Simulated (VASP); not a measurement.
# BaAl2 (Fm-3m) in VASP: a series of runs, part 2 of 2

VASP 6.6.1. Earlier steps stand in the parts before.

## (3) Single point, PBE

This run uses another cell than the first one, of 20.13 Å³/atom.

The input, INCAR:

```
SYSTEM = BaAl2
ALGO = Normal ; EDIFF = 1E-6
ENCUT = 500 ; GGA = PE
GGA_COMPAT = .False. ; ISIF = 2
ISMEAR = 0 ; LASPH = .True.
LCHARG = .False. ; LREAL = .False.
LWAVE = .False. ; NBANDS = 15
NELM = 120 ; PREC = Accurate
SIGMA = 0.1
```

The input, KPOINTS:

```
k-points
0
Gamma
  6 6 6
  0 0 0
```

The input, POSCAR:

```
BaAl2
1.0
    0.0000000000      3.1138647200      3.1138647200
    3.1138647200      0.0000000000      3.1138647200
    3.1138647200      3.1138647200      0.0000000000
Ba Al
1 2
Direct
    0.0000000000      0.0000000000      0.0000000000
    0.2500000000      0.2500000000      0.2500000000
    0.7500000000      0.7500000000      0.7500000000
```

Potentials or basis: VASP PAW PBE potentials, release 64 (Ba_sv, Al).

On the command line:

```bash
$ cat potpaw_PBE.64/Ba_sv/POTCAR potpaw_PBE.64/Al/POTCAR > POTCAR
$ mpirun -np 1 vasp_std > vasp.out
```

OUTCAR:

```text
SYSTEM = BaAl2
   EDIFF = 1E-6
   ENCUT = 500
   GGA = PE
   ISIF = 2
   ISMEAR = 0
   LASPH = .True.
   LREAL = .False.
   NELM = 120
   PREC = Accurate

 ion  position               nearest neighbor table
   1  0.000  0.000  0.000-   3 2.70   3 2.70   3 2.70   2 2.70   2 2.70   2 2.70   3 2.70   2 2.70

   2  0.250  0.250  0.250-   1 2.70   1 2.70   1 2.70   1 2.70   3 3.11   3 3.11   3 3.11   3 3.11
                             3 3.11   3 3.11
   3  0.750  0.750  0.750-   1 2.70   1 2.70   1 2.70   1 2.70   2 3.11   2 3.11   2 3.11   2 3.11
                             2 3.11   2 3.11

  LATTYP: Found a face centered cubic cell.
 ALAT       =     6.2277294400

  Lattice vectors:

 A1 = (   0.0000000000,   3.1138647200,   3.1138647200)
 A2 = (   3.1138647200,   0.0000000000,   3.1138647200)
 A3 = (   3.1138647200,   3.1138647200,   0.0000000000)

Analysis of symmetry for initial positions (statically):
=====================================================================
 Subroutine PRICEL returns:
 Original cell was already a primitive cell.

 Routine SETGRP: Setting up the symmetry group for a
 face centered cubic supercell.

 Subroutine GETGRP returns: Found 48 space group operations
 (whereof 48 operations were pure point group operations)
 out of a pool of 48 trial point group operations.

The static configuration has the point symmetry O_h .

Analysis of symmetry for dynamics (positions and initial velocities):
=====================================================================
 Subroutine PRICEL returns:
 Original cell was already a primitive cell.

 Routine SETGRP: Setting up the symmetry group for a
 face centered cubic supercell.

 Subroutine GETGRP returns: Found 48 space group operations
 (whereof 48 operations were pure point group operations)
 out of a pool of 48 trial point group operations.

The dynamic configuration has the point symmetry O_h .

 Subroutine INISYM returns: Found 48 space group operations
[... 118 lines left out ...]
   IVDW    =     0    specifies the selected vdW correction
   LEPSILON=     F    determine dielectric tensor
   LRPA    =     F    only Hartree local field effects (RPA)
 non-spin polarized calculation
 Gauss-broadening in eV      SIGMA  =   0.10
  energy-cutoff  :      500.00
  volume of cell :       60.39
 maximum number of plane-waves:      1544
   NGX = 17   NGY = 17   NGZ = 17

 number of electron      16.0000001 magnetization

 Free energy of the ion-electron system (eV)
  ---------------------------------------------------
  ext. energy  EPLUGINS =         0.00000000
  ---------------------------------------------------
  free energy    TOTEN  =        -4.18057617 eV

  energy without entropy =       -4.16376261  energy(sigma->0) =       -4.17216939

 E-fermi :   6.1965     XC(G=0): -10.2668

 val. band max:        6.1653294892   @ k =   0.3333   0.1667   0.0000
 cond. band min:       6.2138634031   @ k =   0.1667   0.1667   0.0000
 fundamental gap:      0.0485339138
 Fermi energy:         6.1965039566

 k-point     1 :       0.0000    0.0000    0.0000
  band No.  band energies     occupation
      1     -21.1152      2.00000
      2      -6.6309      2.00000
      3      -6.6309      2.00000
      4      -6.6309      2.00000
      5      -0.7844      2.00000
      6       4.0886      2.00000
      7       4.0886      2.00000
      8       4.0886      2.00000
      9       6.7907      0.00000
     10       7.9216      0.00000
     11       7.9216      0.00000
     12      10.5509      0.00000
     13      10.5509      0.00000
     14      10.5509      0.00000
[... 257 lines left out ...]
      2      -7.6440      2.00000
      3      -7.2573      2.00000
      4      -7.0558      2.00000
      5       2.1846      2.00000
      6       3.2906      2.00000
      7       3.6081      2.00000
      8       5.6356      2.00000
      9       7.8614      0.00000
     10       8.4771      0.00000
     11       8.9435      0.00000
     12      10.6750      0.00000
     13      12.6727      0.00000
     14      13.8536      0.00000
     15      13.8574      0.00000

------------------------ aborting loop because EDIFF is reached ----------------------------------------

  FORCE on cell =-STRESS in cart. coord.  units (eV):
  Direction    XX          YY          ZZ          XY          YZ          ZX
  --------------------------------------------------------------------------------------
  -------------------------------------------------------------------------------------
  Total       13.6844128     13.6844128     13.6844128      0.0000000      0.0000000     -0.0000000
  in kB      363.0843511    363.0843511    363.0843511      0.0000000      0.0000000     -0.0000000
  external PRESSURE =     363.0843511 kB  Pullay stress =       0.0000000 kB

 VOLUME and BASIS-vectors are now :
 -----------------------------------------------------------------------------
  energy-cutoff  :      500.00
  volume of cell :       60.39
      direct lattice vectors                 reciprocal lattice vectors
     0.000000000  3.113864720  3.113864720    -0.160572165  0.160572165  0.160572165
     3.113864720  0.000000000  3.113864720     0.160572165 -0.160572165  0.160572165
     3.113864720  3.113864720  0.000000000     0.160572165  0.160572165 -0.160572165

 POSITION                                       TOTAL-FORCE (eV/Angst)
 -----------------------------------------------------------------------------------
      0.00000      0.00000      0.00000        -0.000000     -0.000000     -0.000000
      1.55693      1.55693      1.55693        -0.000000     -0.000000     -0.000000
      4.67080      4.67080      4.67080         0.000000      0.000000      0.000000
 -----------------------------------------------------------------------------------
    total drift:                                0.000000     -0.000000      0.000000

  FREE ENERGIE OF THE ION-ELECTRON SYSTEM (eV)
  ---------------------------------------------------
  free  energy   TOTEN  =        -4.1805761664 eV

  energy  without entropy=       -4.1637626109  energy(sigma->0) =       -4.17216939
```

OSZICAR:

```text
N       E                     dE             d eps       ncg     rms          rms(c)
DAV:   1     0.661615933907E+02    0.66162E+02   -0.65965E+03   480   0.909E+02
DAV:   2    -0.109606101906E+01   -0.67258E+02   -0.61705E+02   642   0.158E+02
DAV:   3    -0.433422907048E+01   -0.32382E+01   -0.32030E+01   705   0.325E+01
DAV:   4    -0.439495282046E+01   -0.60724E-01   -0.60716E-01   624   0.427E+00
DAV:   5    -0.439565063109E+01   -0.69781E-03   -0.69781E-03   682   0.453E-01    0.157E+01
DAV:   6    -0.425507352541E+01    0.14058E+00   -0.40537E-02   592   0.142E+00    0.927E+00
DAV:   7    -0.418002779149E+01    0.75046E-01   -0.75492E-02   599   0.196E+00    0.250E-01
DAV:   8    -0.418052952174E+01   -0.50173E-03   -0.28209E-03   571   0.389E-01    0.138E-01
DAV:   9    -0.418059160331E+01   -0.62082E-04   -0.14697E-04   760   0.674E-02    0.524E-02
DAV:  10    -0.418057454391E+01    0.17059E-04   -0.40391E-05   550   0.565E-02    0.546E-02
DAV:  11    -0.418057636131E+01   -0.18174E-05   -0.42842E-06   650   0.113E-02    0.220E-02
DAV:  12    -0.418057616638E+01    0.19493E-06   -0.41045E-07   268   0.512E-03
   1 F= -.41805762E+01 E0= -.41721694E+01  d E =-.168136E-01
```

Wall time 18 s (1 thread of Intel Xeon 8481C, shared host); peak memory 0.17 GiB.

What came out:

* Free energy: -4.1806 eV
* Pressure: 36.3 GPa
* Band gap on the k mesh: zero (bands 8 and 9 overlap by 1.62 eV)

Caveat: the cell stands under pressure; spin-orbit coupling is left out, which moves the levels of the heavy elements.

## (4) Single point, PBE

This run uses another cell than the first one, of 35.54 Å³/atom.

The input, INCAR:

```
ALGO = Normal
EDIFF = 1E-6
ENCUT = 500
GGA = PE
GGA_COMPAT = False
ISIF = 2
ISMEAR = 0
LASPH = True
LCHARG = False
LREAL = False
LWAVE = False
NBANDS = 15
NELM = 120
PREC = Accurate
SIGMA = 0.1
```

The input, KPOINTS:

```
k-points
0
Gamma
  6 6 6
```

The input, POSCAR:

```
BaAl2
1.0
    0.0000000000      3.7636027047      3.7636027047
    3.7636027047      0.0000000000      3.7636027047
    3.7636027047      3.7636027047      0.0000000000
Ba Al
1 2
Direct
    0.0000000000      0.0000000000      0.0000000000
    0.2500000000      0.2500000000      0.2500000000
    0.7500000000      0.7500000000      0.7500000000
```

Potentials or basis: VASP PAW PBE potentials, release 64 (Ba_sv, Al).

On the command line:

```bash
$ cat potpaw_PBE.64/Ba_sv/POTCAR potpaw_PBE.64/Al/POTCAR > POTCAR
$ mpirun -np 1 vasp_std > vasp.out
```

OUTCAR:

```text
EDIFF = 1E-6
   ENCUT = 500
   GGA = PE
   ISIF = 2
   ISMEAR = 0
   LASPH = True
   LREAL = False
   NELM = 120
   PREC = Accurate

 ion  position               nearest neighbor table
   1  0.000  0.000  0.000-   3 3.26   3 3.26   3 3.26   2 3.26   2 3.26   2 3.26   3 3.26   2 3.26

   2  0.250  0.250  0.250-   1 3.26   1 3.26   1 3.26   1 3.26
   3  0.750  0.750  0.750-   1 3.26   1 3.26   1 3.26   1 3.26

[... 471 lines left out ...]
------------------------ aborting loop because EDIFF is reached ----------------------------------------

  FORCE on cell =-STRESS in cart. coord.  units (eV):
  Direction    XX          YY          ZZ          XY          YZ          ZX
  --------------------------------------------------------------------------------------
  -------------------------------------------------------------------------------------
  Total        0.1413245      0.1413245      0.1413245      0.0000000      0.0000000     -0.0000000
  in kB        2.1236684      2.1236684      2.1236684      0.0000000      0.0000000     -0.0000000
  external PRESSURE =       2.1236684 kB  Pullay stress =       0.0000000 kB

 VOLUME and BASIS-vectors are now :
 -----------------------------------------------------------------------------
  energy-cutoff  :      500.00
  volume of cell :      106.62
      direct lattice vectors                 reciprocal lattice vectors
     0.000000000  3.763602705  3.763602705    -0.132851430  0.132851430  0.132851430
     3.763602705  0.000000000  3.763602705     0.132851430 -0.132851430  0.132851430
     3.763602705  3.763602705  0.000000000     0.132851430  0.132851430 -0.132851430

 POSITION                                       TOTAL-FORCE (eV/Angst)
 -----------------------------------------------------------------------------------
      0.00000      0.00000      0.00000        -0.000000     -0.000000     -0.000000
      1.88180      1.88180      1.88180        -0.000000     -0.000000     -0.000000
      5.64540      5.64540      5.64540         0.000000      0.000000      0.000000
 -----------------------------------------------------------------------------------
    total drift:                               -0.000000      0.000000      0.000000

  FREE ENERGIE OF THE ION-ELECTRON SYSTEM (eV)
  ---------------------------------------------------
  free  energy   TOTEN  =        -7.4910015479 eV

  energy  without entropy=       -7.4808382862  energy(sigma->0) =       -7.48591992
```

Wall time 18 s (1 thread of Intel Xeon 8481C, shared host); peak memory 0.25 GiB.

Results:

* Free energy: -7.4910 eV
* Pressure: 0.2 GPa
* Band gap on the k mesh: zero (bands 8 and 9 overlap by 1.17 eV)

Caveat: spin-orbit coupling is left out, which moves the levels of the heavy elements.

## (5) Overview

```tsv
cell	k mesh	gap on the mesh (eV)	pressure (GPa)
a = 5.334 Å, angles 60.0°, 3 atoms	10 × 10 × 10	none	0.2
a = 4.404 Å, angles 60.0°, 3 atoms	6 × 6 × 6	none	36.3
a = 5.323 Å, angles 60.0°, 3 atoms	6 × 6 × 6	none	0.2
```

Alike in all rows: task single point; level PBE; potentials or basis VASP PAW PBE potentials, release 64 (Ba_sv, Al); no spin polarisation; cutoff (eV) 500; smearing gaussian 0.1 eV.

Caveats: spin-orbit coupling is left out, which moves the levels of the heavy elements; the cell stands under pressure (at least some runs).

Absolute energies hang on the potentials; compare differences alone.

The gap in the log of VASP goes by the Fermi energy; the results here count the filled bands.